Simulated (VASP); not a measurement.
Calculation: PBE GGA, VASP's PBE PAW potentials (set 64) (plane waves; VASP).

VASP input:

INCAR:
```
! general
SYSTEM =HfC(100) slab
PREC   =Normal
ENCUT  =450
LREAL  =F
LASPH  =T

! electronic loop
EDIFF  =1E-6
NELM   =100
NELMIN =4
ALGO   =Normal
LMAXMIX=6

! smearing
ISMEAR =1
SIGMA  =0.1

! functional
GGA    =PE

! output
LWAVE  =F
LCHARG =F
LORBIT =11
LVHAR  =T

! other
LDIPOL =T
IDIPOL =3
DIPOL  =0.5 0.5 0.5
```

KPOINTS:
```
Automatic mesh
0
Gamma
8 8 1
0 0 0
```

File POSCAR:
```
HfC(100) slab
1
    3.2861219628     0.0000000000     0.0000000000
    0.0000000000     3.2861219628     0.0000000000
    0.0000000000     0.0000000000    24.3180887563
Hf C
4 4
Direct
  0.0000000000   0.5000000000   0.3603880519
  0.5000000000   0.0000000000   0.4530992975
  0.0000000000   0.5000000000   0.5469007025
  0.5000000000   0.0000000000   0.6396119481
  0.0000000000   0.5000000000   0.4519554562
  0.5000000000   0.0000000000   0.3565062870
  0.0000000000   0.5000000000   0.6434937130
  0.5000000000   0.0000000000   0.5480445438
```

POTCAR, in this order: Hf_pv C (PBE.64 set). Program: vasp_std. Read from the step before: WAVECAR.

What VASP printed:

OUTCAR:
```
 ion  position               nearest neighbor table
   1  0.000  0.500  0.360-   5 2.23   6 2.33   6 2.33   6 2.33   6 2.33   2 3.24   2 3.24   2 3.24
                             2 3.24
   2  0.500  0.000  0.453-   8 2.31   5 2.32   5 2.32   5 2.32   5 2.32   6 2.35   1 3.24   1 3.24
                             1 3.24   1 3.24   3 3.26   3 3.26   3 3.26   3 3.26
   3  0.000  0.500  0.547-   5 2.31   8 2.32   8 2.32   8 2.32   8 2.32   7 2.35   4 3.24   4 3.24
                             4 3.24   4 3.24   2 3.26   2 3.26   2 3.26   2 3.26
   4  0.500  0.000  0.640-   8 2.23   7 2.33   7 2.33   7 2.33   7 2.33   3 3.24   3 3.24   3 3.24
                             3 3.24
   5  0.000  0.500  0.452-   1 2.23   3 2.31   2 2.32   2 2.32   2 2.32   2 2.32
   6  0.500  0.000  0.357-   1 2.33   1 2.33   1 2.33   1 2.33   2 2.35
   7  0.000  0.500  0.643-   4 2.33   4 2.33   4 2.33   4 2.33   3 2.35
   8  0.500  0.000  0.548-   4 2.23   2 2.31   3 2.32   3 2.32   3 2.32   3 2.32
  LATTYP: Found a simple tetragonal cell.
 ALAT       =     3.2861219628
 C/A-ratio  =     7.4002392582
 Subroutine PRICEL returns:
 Original cell was already a primitive cell.
 Subroutine GETGRP returns: Found 16 space group operations
The static configuration has the point symmetry D_2d.
 The point group associated with its full space group is D_4h.
The dynamic configuration has the point symmetry D_2d.
 Subroutine INISYM returns: Found 16 space group operations
 Subroutine IBZKPT returns following result:
 Found     15 irreducible k-points:

 Following reciprocal coordinates:
            Coordinates               Weight
  0.000000  0.000000  0.000000      1.000000
  0.125000  0.000000  0.000000      4.000000
  0.250000  0.000000  0.000000      4.000000
  0.375000  0.000000  0.000000      4.000000
  0.500000  0.000000  0.000000      2.000000
  0.125000  0.125000  0.000000      4.000000
  0.250000  0.125000  0.000000      8.000000
  0.375000  0.125000  0.000000      8.000000
  0.500000  0.125000  0.000000      4.000000
  0.250000  0.250000  0.000000      4.000000
  0.375000  0.250000  0.000000      8.000000
  0.500000  0.250000  0.000000      4.000000
  0.375000  0.375000  0.000000      4.000000
  0.500000  0.375000  0.000000      4.000000
  0.500000  0.500000  0.000000      1.000000
   k-points           NKPTS =     15   k-points in BZ     NKDIM =     15   number of bands    NBANDS=     33
   number of dos      NEDOS =    301   number of ions     NIONS =      8
   total plane-waves  NPLWV =  40824
   dimension x,y,z NGX =    18 NGY =   18 NGZ =  126
   dimension x,y,z NGXF=    36 NGYF=   36 NGZF=  252
   ions per type =               4   4
   PREC   = normal    normal or accurate (medium, high low for compatibility)
   ISTART =      1    job   : 0-new  1-cont  2-samecut
   ICHARG =      0    charge: 1-file 2-atom 10-const
   ISPIN  =      1    spin polarized calculation?
   LNONCOLLINEAR =      F non collinear calculations
   LSORBIT =      F    spin-orbit coupling
   INIWAV =      1    electr: 0-lowe 1-rand  2-diag
   ENCUT  =  450.0 eV  33.07 Ry    5.75 a.u.   5.68  5.68 42.06*2*pi/ulx,y,z
   NELM   =    100;   NELMIN=  4; NELMDL=  0     # of ELM steps
   EDIFF  = 0.1E-05   stopping-criterion for ELM
   LREAL  =      F    real-space projection
   NLSPLINE    = F    spline interpolate recip. space projectors
   LMAXMIX     =    6 max onsite mixed and CHGCAR
   VOSKOWN=      0    Vosko Wilk Nusair interpolation
   EDIFFG = 0.1E-04   stopping-criterion for IOM
   NSW    =      0    number of steps for IOM
   NBLOCK =      1;   KBLOCK =      1    inner block; outer block
   IBRION =     -1    ionic relax: 0-MD 1-quasi-New 2-CG
   NFREE  =      0    steps in history (QN), initial steepest desc. (CG)
   ISIF   =      2    stress and relaxation
   ISYM   =      2    0-nonsym 1-usesym 2-fastsym
   TEIN   =    0.0    initial temperature
   TEBEG  =    0.0;   TEEND  =   0.0 temperature during run
   SMASS  =  -3.00    Nose mass-parameter (am)
   PSTRESS=    0.0 pullay stress
   NELECT =      56.0000    total number of electrons
...
```

File OSZICAR:
```
       N       E                     dE             d eps       ncg     rms          rms(c)
DAV:   1    -0.818295769795E+02   -0.81830E+02   -0.16692E-05  1105   0.223E-02    0.899E-03
DAV:   2    -0.818295758303E+02    0.11492E-05   -0.50954E-06   989   0.121E-02    0.375E-03
DAV:   3    -0.818295757418E+02    0.88470E-07   -0.70028E-07   735   0.455E-03    0.249E-03
DAV:   4    -0.818295757347E+02    0.70977E-08   -0.86351E-08   560   0.163E-03
   1 F= -.81829576E+02 E0= -.81829761E+02  d E =0.554930E-03
```

**OUTCAR**
```
------------------------ aborting loop because EDIFF is reached ----------------------------------------
  FORCE on cell =-STRESS in cart. coord.  units (eV):
  Direction    XX          YY          ZZ          XY          YZ          ZX
  --------------------------------------------------------------------------------------
  Total       -4.2342669     -4.2342669     -0.1162530      0.0000000     -0.0000000     -0.0000000
  in kB      -25.8340214    -25.8340214     -0.7092806      0.0000000     -0.0000000     -0.0000000
  external PRESSURE =     -17.4591078 kB  Pullay stress =       0.0000000 kB
  volume of cell :      262.60
      direct lattice vectors                 reciprocal lattice vectors
     3.286121963  0.000000000  0.000000000     0.304310069  0.000000000  0.000000000
     0.000000000  3.286121963  0.000000000     0.000000000  0.304310069  0.000000000
     0.000000000  0.000000000 24.318088756     0.000000000  0.000000000  0.041121653
 POSITION                                       TOTAL-FORCE (eV/Angst)
 -----------------------------------------------------------------------------------
      0.00000      1.64306      8.76395        -0.000000      0.000000     -0.009301
      1.64306      0.00000     11.01851         0.000000      0.000000     -0.014783
      0.00000      1.64306     13.29958        -0.000000      0.000000      0.014783
      1.64306      0.00000     15.55414        -0.000000      0.000000      0.009301
      0.00000      1.64306     10.99069        -0.000000     -0.000000      0.006002
      1.64306      0.00000      8.66955        -0.000000      0.000000      0.008215
      0.00000      1.64306     15.64854         0.000000      0.000000     -0.008215
      1.64306      0.00000     13.32740         0.000000      0.000000     -0.006002
 -----------------------------------------------------------------------------------
    total drift:                                0.000000      0.000000     -0.000000
  FREE ENERGIE OF THE ION-ELECTRON SYSTEM (eV)
  ---------------------------------------------------
  free  energy   TOTEN  =       -81.8295757347 eV

  energy  without entropy=      -81.8301306649  energy(sigma->0) =      -81.82976071

 total charge

# of ion       s       p       d       tot
------------------------------------------
    1        0.313   6.537   1.626   8.476
    2        0.315   6.635   1.661   8.610
    3        0.315   6.635   1.661   8.610
    4        0.313   6.537   1.626   8.476
    5        0.873   1.540   0.000   2.414
    6        0.882   1.449   0.000   2.331
    7        0.882   1.449   0.000   2.331
    8        0.873   1.540   0.000   2.414
--------------------------------------------------
tot          4.767  32.322   6.573  43.662
```
(Selected blocks of OUTCAR.)

At this cut-off the stress carries a Pulay error, which pulls relaxed volumes low.

The cell is a thin slab with vacuum, built from HfC (rock salt): (100) face.
